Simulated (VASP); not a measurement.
P on the Si site in a 216-atom supercell of Si (diamond). Method: PBE GGA, VASP's PBE PAW potentials (set 64) (plane waves; VASP 6.6.1). Run with PREC = Normal, LREAL = Auto, EDIFF = 1E-5, 400 eV cut-off, 1×1×1 Γ-centred mesh, Gaussian smearing of 0.050 eV, potentials Si P.

The supercell is sampled at Γ alone, which is coarse: total energies, pressure and levels can be off, energies of defects by several tenths of an eV.

The cell is small, and no image-charge or alignment corrections are applied, so charged states are rough. Cells without a magnetic element ran without spin where the electron count is even or the host is a metal, so triplet states are missed.

| charge q | E(defect, q) − E(host) (eV) |
|---|---|
| +1 | -5.982 |
| 0 | 0.276 |
| -1 | 6.553 |

In the host supercell the valence-band maximum lies at 5.628 eV and the gap is 0.75 eV.

Question: With the elements' solids or diatomic molecules as reservoirs, the host's own from the same supercell (μ(P) = -5.377 eV, μ(Si) = -5.411 eV), what is the formation energy of the neutral defect?

Answer: E_f = 0.276 − (-5.377) + (-5.411) = 0.24 eV.

Question: Where do the levels between neighbouring charge states lie, counted from the valence-band maximum?

Answer: With ε(q/q−1) = E(q−1) − E(q) − E_VBM: ε(+1/0) = 0.63 eV, inside the gap; ε(0/-1) = 0.65 eV, inside the gap. P is a shallow donor in Si, with its true level just below the conduction band. Its loosely bound electron doesn't fit into this cell, so the depth of both levels below the band edge is not to be trusted, nor is a stable negative state shown. Further states are not part of this set.

Runs of the series that failed, ran out of time, didn't relax or are held back are left out.

The neutral cell ran spin-polarised with one unpaired electron, the charged cells and the host without spin.
